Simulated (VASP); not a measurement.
VASP runs on Ir (fcc) share one base input (PBE GGA, plane waves, VASP's PBE PAW potentials (set 64)) and change the settings named in each case.

KPOINTS:
```
Automatic mesh
0
G
15 15 15
```

File POSCAR:
```
Ir
1
    0.0000000000     1.9130300000     1.9006810000
    1.8644190000     0.0000000000     1.9006810000
    1.8644190000     1.9130300000     0.0000000000
Ir
1
Direct
  0.0000000000   0.0000000000   0.0000000000
```

### INCAR
```
! general
SYSTEM =Ir
PREC   =Accurate
ENCUT  =400
LREAL  =.False.
LASPH  =.True.

! electronic loop
EDIFF  =1E-6
NELM   =100
ALGO   =Normal
LMAXMIX=6

! smearing
ISMEAR =1
SIGMA  =0.1

! functional
GGA    =PE

! ions
ISIF   =2

! output
LWAVE  =.False.
LCHARG =.False.
```

POTCAR, in this order: Ir (PBE.64 set). Program: vasp_std.

```csv
change,E (eV/atom),P (GPa),−TS (eV),plane waves
base run,-8.7691,28.52,-0.0003,263
ENCUT = 150,-8.4662,-113.28,-0.0001,61
ENCUT = 250,-8.7770,28.13,-0.0003,130
ENCUT = 300,-8.7703,27.51,-0.0003,169
ENCUT = 350,-8.7685,28.18,-0.0003,210
ENCUT = 450,-8.7690,28.43,-0.0003,306
ENCUT = 600,-8.7694,28.54,-0.0003,467
```
  The rows at low cut-off carry a Pulay error in the pressure.

The crystal is fcc Ir with its lattice strained to three unequal cube edges (orthorhombic, Fmmm). The cell was not relaxed at this level.
